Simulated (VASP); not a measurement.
Wanted: the native input for a VASP 6.6.1 run.

```
Task                   : single point
Functional             : PBEsol
Potentials or basis    : VASP PAW PBE potentials, release 64 (As, Ni, Cm)
Cutoff                 : 520 eV
k mesh                 : 10 × 10 × 8
Occupations            : gaussian, width 0.05 eV
Spin                   : collinear spin, typed start
Starting moments       : [0.0, 0.05, 7.36] μB
Dipole correction      : no
Further INCAR settings : ALGO = Fast; EDIFF = 1e-06; NBANDS = 28
```

The structure of CmNiAs lies in POSCAR:

```
CmNiAs
1.0
    4.0300797919      0.0000000000      0.0000000000
   -2.0150398960      3.4901514791      0.0000000000
    0.0000000000      0.0000000000      3.8924232547
As Ni Cm
1 1 1
Direct
    0.6666666667      0.3333333333      0.5000000000
    0.3333333333      0.6666666667      0.5000000000
    0.0000000000      0.0000000000      0.0000000000
```

The cell was built by a generator and needn't be a form met in nature.

One way to write it, as run:

INCAR

```
SYSTEM = CmNiAs
ALGO = Fast ; EDIFF = 1E-6
ENCUT = 520 ; GGA = PS
ISIF = 2 ; ISMEAR = 0
ISPIN = 2 ; LASPH = .TRUE.
LCHARG = .FALSE. ; LMAXMIX = 6
LORBIT = 11 ; LREAL = .FALSE.
LWAVE = .FALSE. ; MAGMOM = 0 0.05 7.36
NBANDS = 28 ; NELM = 150
PREC = Accurate ; SIGMA = 0.05
```

KPOINTS

```
k-points
0
G
  10 10 8
  0 0 0
```

Potentials or basis: VASP PAW PBE potentials, release 64 (As, Ni, Cm).

The run is started by

```bash
$ cat potpaw_PBE.64/As/POTCAR potpaw_PBE.64/Ni/POTCAR potpaw_PBE.64/Cm/POTCAR > POTCAR
$ mpirun -np 1 vasp_std > vasp.out
```

Results of the run:

```
Pressure                                              : -0.2 GPa
Band gap on the k mesh                                : none (metal or under the smearing width)
Net moment                                            : 7.13 μB per cell
Site moments                                          : As -0.04; Ni +0.04; Cm +6.73 μB
Valence electrons inside the program's atomic spheres : As 2.89; Ni 9.46; Cm 16.21
```

Caveat: the magnetic or orbital state may not be the lowest; the PAW data sets were made with another functional, which shifts forces and pressure a little; spin-orbit coupling is left out, which moves the levels of the heavy elements; a cell with one magnetic atom can't hold antiferromagnetic order, which such compounds often take.

It took 14 min on 1 thread of Intel(R) Xeon(R) Platinum 8488C (Sapphire Rapids) (shared host), peak memory 0.35 GiB.
